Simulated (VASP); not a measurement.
Computed with rev-vdW-DF2, VASP's PBE PAW potentials (set 64) (plane waves; VASP 6.6.1).

VASP ran on this input.

INCAR:
```
SYSTEM = TiSe2
PREC = Accurate; ENCUT = 520; LREAL = .FALSE.
LASPH = .TRUE.
EDIFF = 1E-7; NELM = 100; ALGO = Normal
LMAXMIX = 4
ISMEAR = 1; SIGMA = 0.1
GGA = MK; LUSE_VDW = .TRUE.; AGGAC = 0.0
PARAM1 = 0.1234568; PARAM2 = 0.7114; ZAB_VDW = -1.8867
IBRION = 2; NSW = 30; ISIF = 4
EDIFFG = -0.01
LWAVE = .FALSE.; LCHARG = .FALSE.
```

### POSCAR
```
TiSe2
1.0
  1.7956093867  -3.1100867590   0.0000000000
  1.7956093867   3.1100867590   0.0000000000
  0.0000000000   0.0000000000   6.1083865959
Ti Se
1 2
Cart
  0.0000000000   0.0000000000   0.0000000000
  1.7956093867   1.0366976597   1.5763544751
  1.7956093867  -1.0366976597   4.5320321208
```

### KPOINTS
```
kpoints
0
gamma
 10 10 5
```

POTCAR, in this order: Ti_sv Se (PBE.64 set). Program: vasp_std.

What VASP printed:

File OUTCAR:
```
 ion  position               nearest neighbor table
   1  0.000  0.000  0.000-   2 2.60   3 2.60   3 2.60   2 2.60   3 2.60   2 2.60
   2  0.333  0.667  0.258-   1 2.60   1 2.60   1 2.60
   3  0.667  0.333  0.742-   1 2.60   1 2.60   1 2.60
  LATTYP: Found a hexagonal cell.
 ALAT       =     3.5912188346
 C/A-ratio  =     1.7009229672
 Subroutine PRICEL returns:
 Original cell was already a primitive cell.
 Subroutine GETGRP returns: Found 12 space group operations
The static configuration has the point symmetry D_3d.
The dynamic configuration has the point symmetry D_3d.
 Subroutine INISYM returns: Found 12 space group operations
 Subroutine IBZKPT returns following result:
 Found     58 irreducible k-points:

 Following reciprocal coordinates:
            Coordinates               Weight
  0.000000  0.000000  0.000000      1.000000
  0.100000  0.000000  0.000000      6.000000
  0.200000  0.000000  0.000000      6.000000
  0.300000  0.000000  0.000000      6.000000
  0.400000  0.000000  0.000000      6.000000
  0.500000  0.000000  0.000000      3.000000
  0.100000  0.100000  0.000000      6.000000
  0.200000  0.100000  0.000000     12.000000
  0.300000  0.100000  0.000000     12.000000
  0.400000  0.100000  0.000000     12.000000
  0.200000  0.200000  0.000000      6.000000
  0.300000  0.200000  0.000000     12.000000
  0.400000  0.200000  0.000000      6.000000
  0.300000  0.300000  0.000000      6.000000
  0.000000  0.000000  0.200000      2.000000
  0.100000  0.000000  0.200000      6.000000
  0.000000  0.100000  0.200000      6.000000
  0.200000  0.000000  0.200000      6.000000
  0.000000  0.200000  0.200000      6.000000
  0.300000  0.000000  0.200000      6.000000
  0.000000  0.300000  0.200000      6.000000
  0.400000  0.000000  0.200000      6.000000
...
```

File OSZICAR:
```
       N       E                     dE             d eps       ncg     rms          rms(c)
DAV:   1     0.202693505332E+03    0.20269E+03   -0.11500E+04  1856   0.145E+03
DAV:   2     0.478022277905E+01   -0.19791E+03   -0.19610E+03  2016   0.361E+02
DAV:   3    -0.157504087035E+02   -0.20531E+02   -0.20161E+02  2984   0.104E+02
DAV:   4    -0.162840549170E+02   -0.53365E+00   -0.53341E+00  2280   0.174E+01
DAV:   5    -0.163072028492E+02   -0.23148E-01   -0.23146E-01  2936   0.303E+00    0.121E+01
DAV:   6    -0.152243885111E+02    0.10828E+01   -0.58131E+01  2648   0.499E+01    0.141E+01
DAV:   7    -0.133977348044E+02    0.18267E+01   -0.45983E+01  2680   0.409E+01    0.534E+00
DAV:   8    -0.129643351139E+02    0.43340E+00   -0.47201E+00  2368   0.153E+01    0.179E+00
DAV:   9    -0.129453475453E+02    0.18988E-01   -0.15665E-01  2104   0.309E+00    0.931E-01
DAV:  10    -0.129382598368E+02    0.70877E-02   -0.12169E-01  2568   0.230E+00    0.280E-01
DAV:  11    -0.129384867433E+02   -0.22691E-03   -0.21469E-02  2504   0.968E-01    0.190E-01
DAV:  12    -0.129378907233E+02    0.59602E-03   -0.33797E-03  2440   0.389E-01    0.405E-02
DAV:  13    -0.129378902870E+02    0.43627E-06   -0.53058E-05  2072   0.686E-02    0.322E-02
DAV:  14    -0.129378730964E+02    0.17191E-04   -0.12647E-04  2840   0.654E-02    0.386E-03
DAV:  15    -0.129378736087E+02   -0.51231E-06   -0.28627E-06  2088   0.154E-02    0.299E-03
DAV:  16    -0.129378734019E+02    0.20677E-06   -0.16537E-06  2096   0.799E-03    0.112E-03
DAV:  17    -0.129378734286E+02   -0.26670E-07   -0.55054E-08  1120   0.217E-03
   1 F= -.12937873E+02 E0= -.12938017E+02  d E =-.129379E+02
       N       E                     dE             d eps       ncg     rms          rms(c)
DAV:   1    -0.129531605664E+02   -0.15287E-01   -0.11320E+00  1856   0.561E+00    0.399E-01
DAV:   2    -0.129572550935E+02   -0.40945E-02   -0.48652E-02  1960   0.131E+00    0.217E-01
DAV:   3    -0.129572157519E+02    0.39342E-04   -0.24658E-03  2856   0.354E-01    0.138E-01
DAV:   4    -0.129571381217E+02    0.77630E-04   -0.89422E-04  2488   0.188E-01    0.114E-01
DAV:   5    -0.129571104669E+02    0.27655E-04   -0.26775E-04  2048   0.129E-01    0.142E-02
DAV:   6    -0.129571098172E+02    0.64978E-06   -0.29689E-05  2080   0.410E-02    0.773E-03
DAV:   7    -0.129571102120E+02   -0.39481E-06   -0.13803E-06  2904   0.860E-03    0.495E-03
DAV:   8    -0.129571101609E+02    0.51098E-07   -0.52713E-07  1960   0.477E-03
   2 F= -.12957110E+02 E0= -.12957194E+02  d E =-.192367E-01
       N       E                     dE             d eps       ncg     rms          rms(c)
DAV:   1    -0.129593930411E+02   -0.22828E-02   -0.93486E-01  1856   0.510E+00    0.361E-01
DAV:   2    -0.129627694316E+02   -0.33764E-02   -0.40132E-02  1960   0.120E+00    0.202E-01
DAV:   3    -0.129627338100E+02    0.35622E-04   -0.20460E-03  2864   0.327E-01    0.127E-01
DAV:   4    -0.129626709934E+02    0.62817E-04   -0.74264E-04  2504   0.174E-01    0.105E-01
DAV:   5    -0.129626486923E+02    0.22301E-04   -0.22247E-04  2096   0.117E-01    0.128E-02
DAV:   6    -0.129626480969E+02    0.59546E-06   -0.23794E-05  2056   0.370E-02    0.703E-03
DAV:   7    -0.129626483922E+02   -0.29532E-06   -0.11832E-06  2904   0.783E-03    0.448E-03
DAV:   8    -0.129626483472E+02    0.44956E-07   -0.41635E-07  1912   0.422E-03
   3 F= -.12962648E+02 E0= -.12962727E+02  d E =-.247749E-01
       N       E                     dE             d eps       ncg     rms          rms(c)
DAV:   1    -0.129837108316E+02   -0.21062E-01   -0.10003E+00  1856   0.108E+01    0.867E-01
DAV:   2    -0.129802237476E+02    0.34871E-02   -0.19620E-01  2136   0.316E+00    0.816E-01
DAV:   3    -0.129712472430E+02    0.89765E-02   -0.90959E-02  2544   0.210E+00    0.338E-01
DAV:   4    -0.129686349416E+02    0.26123E-02   -0.11678E-02  2264   0.699E-01    0.806E-02
DAV:   5    -0.129685973921E+02    0.37549E-04   -0.53034E-04  2096   0.182E-01    0.247E-02
DAV:   6    -0.129685931291E+02    0.42631E-05   -0.37816E-05  2472   0.485E-02    0.944E-03
DAV:   7    -0.129685930336E+02    0.95452E-07   -0.32056E-06  2296   0.148E-02    0.318E-03
DAV:   8    -0.129685931537E+02   -0.12005E-06   -0.47813E-07  2144   0.596E-03    0.126E-03
DAV:   9    -0.129685931576E+02   -0.39549E-08   -0.37654E-08  1024   0.140E-03
   4 F= -.12968593E+02 E0= -.12968595E+02  d E =-.594481E-02
       N       E                     dE             d eps       ncg     rms          rms(c)
DAV:   1    -0.130446825455E+02   -0.76089E-01   -0.46539E+00  1856   0.232E+01    0.191E+00
DAV:   2    -0.130307294279E+02    0.13953E-01   -0.10235E+00  2272   0.727E+00    0.175E+00
DAV:   3    -0.129829889352E+02    0.47740E-01   -0.42094E-01  2520   0.459E+00    0.675E-01
DAV:   4    -0.129724090638E+02    0.10580E-01   -0.40019E-02  2192   0.134E+00    0.174E-01
DAV:   5    -0.129722997316E+02    0.10933E-03   -0.17232E-03  2136   0.355E-01    0.508E-02
DAV:   6    -0.129722817959E+02    0.17936E-04   -0.16921E-04  2440   0.925E-02    0.228E-02
DAV:   7    -0.129722810206E+02    0.77529E-06   -0.39581E-05  2368   0.514E-02    0.896E-03
DAV:   8    -0.129722812540E+02   -0.23332E-06   -0.91397E-06  2312   0.252E-02    0.299E-03
DAV:   9    -0.129722811518E+02    0.10211E-06   -0.94693E-07  2240   0.712E-03    0.812E-04
DAV:  10    -0.129722811599E+02   -0.80331E-08   -0.75619E-08  1048   0.236E-03
   5 F= -.12972281E+02 E0= -.12972476E+02  d E =-.963281E-02
       N       E                     dE             d eps       ncg     rms          rms(c)
DAV:   1    -0.129753968276E+02   -0.31157E-02   -0.18701E-01  1856   0.466E+00    0.370E-01
DAV:   2    -0.129747490703E+02    0.64776E-03   -0.36729E-02  2112   0.136E+00    0.363E-01
DAV:   3    -0.129730519637E+02    0.16971E-02   -0.18321E-02  2520   0.931E-01    0.149E-01
DAV:   4    -0.129725374677E+02    0.51450E-03   -0.23433E-03  2240   0.327E-01    0.359E-02
DAV:   5    -0.129725301658E+02    0.73019E-05   -0.11076E-04  2080   0.872E-02    0.117E-02
DAV:   6    -0.129725292392E+02    0.92664E-06   -0.77206E-06  2528   0.218E-02    0.447E-03
DAV:   7    -0.129725291671E+02    0.72089E-07   -0.80101E-07  2240   0.732E-03
   6 F= -.12972529E+02 E0= -.12972668E+02  d E =-.988082E-02
       N       E                     dE             d eps       ncg     rms          rms(c)
DAV:   1    -0.129725701686E+02   -0.40929E-04   -0.29271E-03  1856   0.583E-01    0.463E-02
DAV:   2    -0.129725609171E+02    0.92515E-05   -0.58883E-04  2160   0.172E-01    0.457E-02
DAV:   3    -0.129725329391E+02    0.27978E-04   -0.28806E-04  2536   0.117E-01    0.184E-02
DAV:   4    -0.129725251386E+02    0.78005E-05   -0.35248E-05  2248   0.387E-02    0.456E-03
DAV:   5    -0.129725249558E+02    0.18277E-06   -0.16078E-06  2048   0.104E-02    0.144E-03
DAV:   6    -0.129725249340E+02    0.21820E-07   -0.10021E-07  1376   0.265E-03
   7 F= -.12972525E+02 E0= -.12972656E+02  d E =-.987659E-02
       N       E                     dE             d eps       ncg     rms          rms(c)
DAV:   1    -0.129725349271E+02   -0.99713E-05   -0.66213E-03  1856   0.496E-01    0.313E-02
DAV:   2    -0.129725570572E+02   -0.22130E-04   -0.29225E-04  1976   0.994E-02    0.165E-02
DAV:   3    -0.129725561089E+02    0.94824E-06   -0.68830E-06  2664   0.185E-02    0.120E-02
DAV:   4    -0.129725559136E+02    0.19538E-06   -0.87060E-06  2760   0.205E-02    0.804E-03
DAV:   5    -0.129725549301E+02    0.98342E-06   -0.48127E-06  2496   0.146E-02    0.823E-04
DAV:   6    -0.129725548872E+02    0.42904E-07   -0.14149E-07  1368   0.295E-03
   8 F= -.12972555E+02 E0= -.12972693E+02  d E =-.299533E-04
```

### OUTCAR
```
------------------------ aborting loop because EDIFF is reached ----------------------------------------
  FORCE on cell =-STRESS in cart. coord.  units (eV):
  Direction    XX          YY          ZZ          XY          YZ          ZX
  --------------------------------------------------------------------------------------
  Total       -0.6083908     -0.6083908     -0.6026076      0.0000000      0.0000000      0.0000000
  in kB      -14.2873720    -14.2873725    -14.1515584      0.0000000      0.0000000      0.0000000
  external PRESSURE =     -14.2421010 kB  Pullay stress =       0.0000000 kB
  volume of cell :       68.22
      direct lattice vectors                 reciprocal lattice vectors
     1.774973484 -3.074344306 -0.000000000     0.281694349 -0.162636306  0.000000000
     1.774973484  3.074344306  0.000000000     0.281694349  0.162636306  0.000000000
    -0.000000000  0.000000000  6.251244900     0.000000000 -0.000000000  0.159968137
  FREE ENERGIE OF THE ION-ELECTRON SYSTEM (eV)
  ---------------------------------------------------
  free  energy   TOTEN  =       -12.9725548872 eV

  energy  without entropy=      -12.9729697807  energy(sigma->0) =      -12.97269319

 reached required accuracy - stopping structural energy minimisation
```
(Selected blocks of OUTCAR.)

**CONTCAR**
```
TiSe2
   1.00000000000000
     1.7749734841303413   -3.0743443059692099   -0.0000000000000000
     1.7749734841303413    3.0743443059692099    0.0000000000000000
    -0.0000000000000000    0.0000000000000000    6.2512448995752754
  Ti              Se
     1     2
Direct
     0.0000000000000000    0.0000000000000000    0.0000000000000000
     0.3333330000000032    0.6666669999999968    0.2470275004678125
     0.6666669999999968    0.3333330000000032    0.7529724995321875
```

The compound is TiSe2 in the 1T layered structure. This cell is one point of a volume scan, at 1.06 of the reference volume. Symmetry was kept, so distortions that lower it aren't found.
